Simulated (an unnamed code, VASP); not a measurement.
# Ga2PtS4 in two plane-wave programs

One calculation is typed for both programs; each brings its own data sets. How far apart do they land? The cell is taken from a series of runs on this material, whose earlier steps may have relaxed, scaled, displaced or heated it; both programs get it as it stands.

Program: the unnamed code. Level of theory: plane waves, with VASP 6.6.1 beside it; HSE06. Results are calculated unless marked as measured.

**1. Set-up**

The cell holds 7 atoms: 1 Pt, 4 S and 2 Ga. Cell: a = 3.569 Å, b = 3.569 Å, c = 43.200 Å, α = 90.0°, β = 90.0°, γ = 120.0°. Vacuum lies along c.

**2. The unnamed code: single point, HSE06**

The unnamed code runs on its PAW soft_1 files.

A single point takes one fixed geometry, so differences don't come from the geometry; what else differs is listed under the comparison.

input.yaml reads:

```yaml
crystal:
  lattice:
    - [3.569127886, 0.0, 0.0]
    - [-1.784563943, 3.0909554187, 0.0]
    - [0.0, 0.0, 43.2]
  atoms:
    - { symbol: Pt, position: [0.0, 0.0, 0.4124034986] }
    - { symbol: S, position: [0.3333333333, 0.6666666667, 0.4406381131] }
    - { symbol: S, position: [0.6666666667, 0.3333333333, 0.3840064109] }
    - { symbol: Ga, position: [0.6666666667, 0.3333333333, 0.5904593064] }
    - { symbol: Ga, position: [0.6666666667, 0.3333333333, 0.5337734907] }
    - { symbol: S, position: [0.0, 0.0, 0.6159935891] }
    - { symbol: S, position: [0.0, 0.0, 0.5083568306] }
  periodic: [true, true, false]
kpoints:
  mp_grid: { grid: [6, 6, 1] }
  band_path:
    path:
      - [0.0, 0.0, 0.0]
      - [0.5, 0.0, 0.0]
      - [0.3333333333, 0.3333333333, 0.0]
      - [0.0666666667, 0.0666666667, 0.0]
      - [0.25, 0.0, 0.0]
      - [0.2, 0.0, 0.0]
    npoints: 1
hamiltonian:
  xc: hse06
  pseudopotentials: { kind: paw, paw: { folder: soft_1 } }
scf:
  occupations: { method: fixed }
  n_extra_bands: 6
output:
  eigenvalues: true
  write_density: true
  write_potential: true
  elf: true
  volumetric_format: npy
```

On the command line:

```console
$ dft run input.yaml --threads 4 --pin off --max-ram 17510MiB --backend cpu --events-out ev --progress --plain --runs-dir out
```

Numbers of over 12 decimals in the logs are rounded to 6 here.

The program printed:

```text
scf.n_extra_bands = 6 over 34 filled bands (N_el = 68.0): the run solves 40 bands
Engine: dft, aarch64-unknown-linux-gnu
Pseudopotentials: kind: paw
Pseudopotential: Pt, paw, valence charge 18, recommended cutoff 420 eV (normal), soft_1/Pt.paw
Pseudopotential: S, paw, valence charge 6, recommended cutoff 420 eV (normal), soft_1/S.paw
Pseudopotential: Ga, paw, valence charge 13, recommended cutoff 420 eV (normal), soft_1/Ga.paw
Functional definition: HSE06
  parameter a = 0.25
  parameter omega = 0.11/bohr
  exchange = pbe_x - a*pbe_x_sr(omega) + a*exact_x_sr(omega)
  correlation = pbe_c
davidson cushion auto → on  (no smearing: the cushion is to keep the highest requested band from converging to the state above it; pin scf.eigensolver.cushion to override)
Crystal: 7 atoms, lattice volume = 476.583 Å³
Basis set: ecut = 420 eV, 9163 PW (Γ)
Bands: 40, of which v1, the nominal top of the filled ones, is band 34 counted from 1 (33 counted from 0)
Symmetry: 6 space group operations
Space group: P3m1 (ITA 156), of the structure as read, at distance tolerance 7.8e-5 Å
k-points: 7 of 36 (time reversal used)
Non-local potential: Pt, projectors of the file, l = 0: 3, l = 1: 2, l = 2: 2, l = 3: 1
Non-local potential: S, projectors of the file, l = 0: 2, l = 1: 2, l = 2: 1
Non-local potential: Ga, projectors of the file, l = 0: 2, l = 1: 2, l = 2: 3, l = 3: 1
PAW form: soft (Blöchl's): semilocal exchange-correlation on the pseudo side does not see the compensation charge
PAW frozen core: Pt, regenerated for the run's functional, and the local potential with it (the file was generated under x = pbe(κ = 0.804, μ = 0.219515), c = pbe(β = 0.066725))
PAW frozen core: S, regenerated for the run's functional, and the local potential with it (the file was generated under x = pbe(κ = 0.804, μ = 0.219515), c = pbe(β = 0.066725))
PAW frozen core: Ga, regenerated for the run's functional, and the local potential with it (the file was generated under x = pbe(κ = 0.804, μ = 0.219515), c = pbe(β = 0.066725))
PAW one-centre angular grid: Pt, 590 points (default); XC on 64 Gauss nodes
PAW one-centre angular grid: S, 110 points (default); XC on 64 Gauss nodes
PAW one-centre angular grid: Ga, 590 points (default); XC on 64 Gauss nodes
Initial wavefunctions: pseudopotential atomic-orbital guess
Functional: x = pbe(κ = 0.804, μ = 0.219515), c = pbe(β = 0.066725), warm-up for x = pbe(κ = 0.804, μ = 0.219515) + 0.25 (exact − pbe) at short range (hse, ω = 0.207870 Å⁻¹), c = pbe(β = 0.066725); HSE06 as pw.x's `hse` composes it (authors' and Libxc's form: `xc: wpbeh`)
iter 1 solved again at ethr=1.40e-2 eV; its pass at ethr=1.00e-1 eV (dr2=9.55e0 eV) is discarded
SCF iter   1: F=—  HF=-23704.407119 eV  |F-HF|=—  |Δ(HF+E_count)|=         —  Δρ=4.01e-2  dr2=9.46e0  ethr=1.40e-2  ⟨swp⟩=3.6  Hψ=1490  notcnv=0
preconditioner: auto → none  [insulator: Δε(μ)=1.235 eV  Ē_g=11.481 eV  n_scr=26 (ndim 8)  ℏωp=13.2 eV  f_vac=0.684]
SCF iter   2: F=—  HF=-23705.660856 eV  |F-HF|=—  |Δ(HF+E_count)|=    1.25e0  Δρ=3.90e-2  dr2=1.75e1  ethr=1.39e-2  ⟨swp⟩=5.0  Hψ=823  notcnv=0  defer=2
SCF iter   3: F=—  HF=-23702.942146 eV  |F-HF|=—  |Δ(HF+E_count)|=    2.72e0  Δρ=1.34e-2  dr2=3.13e0  ethr=1.39e-2  ⟨swp⟩=3.4  Hψ=685  notcnv=0  defer=2
SCF iter   4: F=—  HF=-23702.795602 eV  |F-HF|=—  |Δ(HF+E_count)|=   1.47e-1  Δρ=1.19e-2  dr2=1.63e0  ethr=4.61e-3  ⟨swp⟩=3.9  Hψ=679  notcnv=0  defer=2
SCF iter   5: F=—  HF=-23702.741083 eV  |F-HF|=—  |Δ(HF+E_count)|=   5.45e-2  Δρ=7.00e-3  dr2=7.14e-1  ethr=2.40e-3  ⟨swp⟩=3.6  Hψ=645  notcnv=0  defer=6
SCF iter   6: F=—  HF=-23702.674507 eV  |F-HF|=—  |Δ(HF+E_count)|=   6.66e-2  Δρ=3.58e-3  dr2=1.26e-1  ethr=1.05e-3  ⟨swp⟩=3.9  Hψ=640  notcnv=0  defer=1
SCF iter   7: F=—  HF=-23702.664074 eV  |F-HF|=—  |Δ(HF+E_count)|=   1.04e-2  Δρ=1.81e-3  dr2=1.91e-2  ethr=1.86e-4  ⟨swp⟩=3.7  Hψ=653  notcnv=0  defer=2
SCF iter   8: F=—  HF=-23702.662069 eV  |F-HF|=—  |Δ(HF+E_count)|=   2.01e-3  Δρ=6.52e-4  dr2=2.93e-3  ethr=2.81e-5  ⟨swp⟩=4.4  Hψ=746  notcnv=0  defer=3
SCF iter   9: F=—  HF=-23702.661930 eV  |F-HF|=—  |Δ(HF+E_count)|=   1.39e-4  Δρ=2.20e-4  dr2=4.16e-4  ethr=4.30e-6  ⟨swp⟩=3.4  Hψ=672  notcnv=0  defer=1
[...]
SCF 1 stopped early in 10 iterations: F = -23702.661914 eV  dr2 = 1.50e-5
  greatest PAW one-centre occupation: 1.000 electrons in one spin orbital (limit 2), on the Pt atom at site 0 (counted from 0), in its partial waves of l = 0
Initial density: handed on by an earlier stage of this run
Initial wavefunctions: those handed on with the density
Functional: x = pbe(κ = 0.804, μ = 0.219515) + 0.25 (exact − pbe) at short range (hse, ω = 0.207870 Å⁻¹), c = pbe(β = 0.066725); HSE06 as pw.x's `hse` composes it (authors' and Libxc's form: `xc: wpbeh`)
Exchange kernel: α = 0.2500, screened, ω = 0.2079 Å⁻¹, Wigner–Seitz truncation, v(0) = 1046.2338 eV·Å³, q-mesh 6×6×1, nearest image of the exchange supercell L = 21.41 Å, pair-density grid 18×18×192, without the augmentation charges, whose exchange is taken in its separable form by FFT convolution over the k-point mesh (sized by the pseudopotential files, 24×24×300 at the most), smooth part of the exact exchange by density-matrix convolution
Frozen-core exchange: fock
[...]
preconditioner: auto → none  [insulator: Δε(μ)=2.378 eV  Ē_g=13.895 eV  n_scr=26 (ndim 8)  ℏωp=13.2 eV  f_vac=0.688]
[...]
SCF iter   5: F=—  HF=-23708.023035 eV  |F-HF|=—  |Δ(HF+E_count)|=   1.24e-3  Δρ=2.40e-4  dr2=3.25e-4  ethr=2.20e-7  ⟨swp⟩=5.3  Hψ=1032  notcnv=0  defer=1
SCF iter   6: F=—  HF=-23708.022978 eV  |F-HF|=—  |Δ(HF+E_count)|=   5.73e-5  Δρ=7.09e-5  dr2=1.09e-4  ethr=2.20e-7  ⟨swp⟩=4.0  Hψ=894  notcnv=0
SCF iter   7: F=-23708.022944 eV  HF=-23708.022956 eV  |F-HF|=1.20e-5  |Δ(HF+E_count)|=   2.15e-5  Δρ=3.19e-5  dr2=2.71e-5  ethr=1.40e-7  ⟨swp⟩=3.9  Hψ=713  notcnv=0
SCF 2 stopped early in 7 iterations: F = -23708.022944 eV  dr2 = 2.71e-5
hybrid outer 1: dexx = +3.729e-2 eV, tail = 1.47e-4 eV
Exchange kernel: α = 0.2500, screened, ω = 0.2079 Å⁻¹, Wigner–Seitz truncation, v(0) = 1046.2338 eV·Å³, q-mesh 6×6×1, nearest image of the exchange supercell L = 21.41 Å, pair-density grid 18×18×192, without the augmentation charges, whose exchange is taken in its separable form by FFT convolution over the k-point mesh (sized by the pseudopotential files, 24×24×300 at the most), smooth part of the exact exchange by density-matrix convolution
Frozen-core exchange: fock
SCF iter   1: F=—  HF=-23708.022545 eV  |F-HF|=—  |Δ(HF+E_count)|=         —  Δρ=5.11e-5  dr2=1.37e-5  ethr=1.08e-6  ⟨swp⟩=3.9  Hψ=684  notcnv=0
preconditioner: auto → none  [insulator: Δε(μ)=2.441 eV  Ē_g=13.801 eV  n_scr=26 (ndim 8)  ℏωp=13.2 eV  f_vac=0.689]
SCF iter   2: F=—  HF=-23708.022544 eV  |F-HF|=—  |Δ(HF+E_count)|=   1.21e-6  Δρ=2.46e-5  dr2=4.19e-6  ethr=1.85e-8  ⟨swp⟩=5.4  Hψ=875  notcnv=0  defer=1
SCF iter   3: F=—  HF=-23708.022544 eV  |F-HF|=—  |Δ(HF+E_count)|=   3.34e-7  Δρ=9.06e-6  dr2=2.01e-6  ethr=4.48e-9  ⟨swp⟩=4.1  Hψ=711  notcnv=0
SCF iter   4: F=—  HF=-23708.022548 eV  |F-HF|=—  |Δ(HF+E_count)|=   3.75e-6  Δρ=1.20e-5  dr2=1.45e-6  ethr=2.08e-9  ⟨swp⟩=6.7  Hψ=826  notcnv=0  defer=5
SCF iter   5: F=—  HF=-23708.022547 eV  |F-HF|=—  |Δ(HF+E_count)|=   1.97e-7  Δρ=3.40e-6  dr2=4.12e-7  ethr=2.03e-9  ⟨swp⟩=4.1  Hψ=668  notcnv=0  defer=2
iter 6 solved again at ethr=7.91e-12 eV; its pass at ethr=5.06e-10 eV (dr2=5.38e-9 eV) is discarded
SCF iter   6: F=-23708.022547 eV  HF=-23708.022547 eV  |F-HF|=3.51e-9  |Δ(HF+E_count)|=   4.23e-8  Δρ=1.69e-6  dr2=3.56e-8  ethr=7.91e-12  ⟨swp⟩=5.3  Hψ=1619  notcnv=0  defer=2
SCF 3 converged in 6 iterations: F = -23708.022547 eV  dr2 = 3.56e-8
hybrid outer 2: dexx = +4.565e-6 eV, tail = 1.63e-7 eV, Δε = 6.35e-3 eV (about 2.30e-4 eV left of the loop's levels)
the search or the solves at the SCF's close seem to have found levels that the self-consistency loop had missed (the run counts 1). By its estimate they hold under 1e-12 electrons; where the run keeps them, the occupations were computed again with them
NSCF: frozen V_eff on 6 k-points
WARN: The output density's exchange-correlation potential varies sharply where the density is thin. Do not read a vacuum level from v_tot or v_xc, or from such a field of the output density. On a cell that repeats whose density bears no net charge and no dipole along the vacuum's axis use v_es (v_loc + v_h of the components); under efield.dipole_correction with no amplitude use v_es + v_field, which holds any externa [...]
hybrid SCF converged: 2 outer / 13 inner (+10 warm-up), last move |dexx| = 4.57e-6 eV, tail = 1.63e-7 eV
Stability not checked: this state was not tested for a lower state beside it, because the functional holds exact exchange (a hybrid, or Hartree-Fock), whose exchange loop this test does not read (fock_operator; see scf.lower_state_search)
Free energy (F): -23708.022548 eV
Frozen-core exchange: fock
Harris-Foulkes:  -23708.022548 eV  (|F-HF|=3.51e-9)
Internal energy: -23708.022548 eV  (E = F + TS)
E sigma→0 (E₀):  -23708.022548 eV
Fermi energy:    -6.546869 eV
--- Per-component energies (eV) ---
  E_band       = -1558.346677
  E_kinetic    = 1235.520753
  E_local      = -263040.485653  (includes V_loc(G=0)·N_el)
  E_nonlocal   = 156.993540
  E_hartree    = 131062.045536
  E_xc         = -572.320291
  E_vxc        = -569.114630  (∫ρ·V_xc dr)
  E_exx        = -204.882437  (= α·E_x^exact, valence–valence)
  E_paw        = -15845.532839  (= ΣΔE_a)
  E_vpaw       = -1055.595383  (= ΣTr[D̂ρ^β])
  E_aug_tail   = 0.000701  (compensation charges beyond the density's cutoff)
  E_ewald      = 123502.815173
  E_core_change = -2.177032  (= ΣΔE_core)
  E_smearing   = -0.000000  (= −TS)
  E_closure    = -0.000000  (closes the sum)
  Σ components = -23708.022548   (vs F -23708.022548, Δ=-2.18e-11)
--- Band table (eV; the first three rows and the last of 7) ---
  k-point 0: bands = [... 30 lower, -7.6596, -7.1882, -7.1882, -6.6170, -3.0520, -2.8813, -2.8813, -2.0913, ... 2 higher]
  k-point 1: bands = [... 30 lower, -7.3640, -7.2265, -7.1860, -6.5469, -4.1063, -3.2120, -2.1247, -1.9202, ... 2 higher]
  k-point 2: bands = [... 30 lower, -8.3801, -8.0383, -7.5325, -7.3345, -4.0230, -3.2374, -3.2177, -2.5252, ... 2 higher]
  k-point 6: bands = [... 30 lower, -8.6028, -8.3526, -8.0966, -8.0732, -4.0281, -4.0111, -3.3862, -1.8534, ... 2 higher]
  the weakly bound empty levels are not read free of the cell's end (exact_exchange)
```

Elapsed: 3.5 min, on 4 threads of Arm Neoverse V2, shared host; peak memory 8.3 GiB.

The column dr2 measures how far the density is from self-consistency, as an energy; F and HF (Harris–Foulkes) agree once it is small.

**3. VASP: single point, HSE06**

The same cell, functional and mesh now go to VASP, with its own data sets.

Lines of VASP's logs that name or quote its potential files are left out.

The run reads the wave functions of an earlier VASP run, which isn't shown here.

INCAR reads:

```
SYSTEM = Ga2PtS4
PREC = Accurate
ENCUT = 400
EDIFF = 1E-06
NELM = 100
ISMEAR = 0
SIGMA = 0.01
LREAL = .FALSE.
ALGO = Normal
LHFCALC = .TRUE.
AEXX = 0.25
GGA = PE
HFSCREEN = 0.208
LASPH = .TRUE.
NBANDS = 37
PRECFOCK = Fast
LORBIT = 11
LWAVE = .FALSE.
LCHARG = .FALSE.
ISIF = 2
LDIPOL = .TRUE.
IDIPOL = 3
DIPOL = 0.5 0.5 0.498
LVHAR = .TRUE.
```

POSCAR reads:

```
Ga2PtS4
1.0
    3.5691278860      0.0000000000      0.0000000000
   -1.7845639430      3.0909554187      0.0000000000
    0.0000000000      0.0000000000     43.2000000000
Pt S Ga
1 4 2
Direct
    0.0000000000      0.0000000000      0.4124034986
    0.3333333333      0.6666666667      0.4406381131
    0.6666666667      0.3333333333      0.3840064109
    0.0000000000      0.0000000000      0.6159935891
    0.0000000000      0.0000000000      0.5083568306
    0.6666666667      0.3333333333      0.5904593064
    0.6666666667      0.3333333333      0.5337734907
```

KPOINTS reads:

```
Automatic mesh
0
Gamma
6 6 1
0 0 0
```

Potentials, in the order of the species: Pt, S and Ga_d (PBE family, release 64).

On the command line:

```console
$ export OMP_NUM_THREADS=3
$ mpirun -np 1 vasp_std
```

The program printed:

```text
[banner, memory and clock lines left out]
running    1 mpi-ranks, on    1 nodes
 distrk:  each k-point on    1 cores,    1 groups
 distr:  one band on    1 cores,    1 groups
 Offloading initialized ...    1 GPUs detected
 POSCAR found type information on POSCAR PtS Ga
 POSCAR found :  3 types and       7 ions
 LDA part: xc-table for (Slater+PW92), standard interpolation
 found WAVECAR, reading the header
 POSCAR, INCAR and KPOINTS ok, starting setup
 FFT: planning ... GRIDC
 FFT: planning ... GRID_SOFT
 FFT: planning ... GRID
 reading WAVECAR
 the WAVECAR file was read successfully
 initial charge from wavefunction
 entering main loop
       N       E                     dE             d eps       ncg     rms          rms(c)
DAV:   1    -0.386772547197E+02   -0.38677E+02   -0.18386E+00   690   0.195E+01    0.191E+00
DAV:   2    -0.386914907879E+02   -0.14236E-01   -0.24647E-01   695   0.437E+00    0.162E+00
DAV:   3    -0.386891599306E+02    0.23309E-02   -0.28853E-02   764   0.141E+00    0.119E+00
DAV:   4    -0.386885537334E+02    0.60620E-03   -0.45995E-03   645   0.514E-01    0.663E-01
DAV:   5    -0.386883246738E+02    0.22906E-03   -0.50049E-04   727   0.193E-01    0.374E-01
DAV:   6    -0.386882247097E+02    0.99964E-04   -0.10278E-04   610   0.130E-01    0.207E-01
DAV:   7    -0.386881955840E+02    0.29126E-04   -0.59842E-05   612   0.718E-02    0.112E-01
DAV:   8    -0.386881888421E+02    0.67419E-05   -0.15469E-05   639   0.618E-02    0.641E-02
DAV:   9    -0.386881891481E+02   -0.30603E-06   -0.76476E-06   684   0.270E-02
   1 F= -.38688189E+02 E0= -.38688189E+02  d E =-.172692E-22
```

[end of part 1 of 2]

[Lines on the potential files, build, host, timing and source positions are cut from VASP's logs without a mark.]

[Logs are printed without paths, hosts, clocks, repeated set-up lines and the standing remarks that a program may print on its own settings, such as how far it seeks lower states.]

[Hosts, paths, dates, database ids (printed as entryN), source tags and the programs' standing remarks are cut or masked in the printed files.]

[VASP runs that did not converge can be left out without a line of their own.]
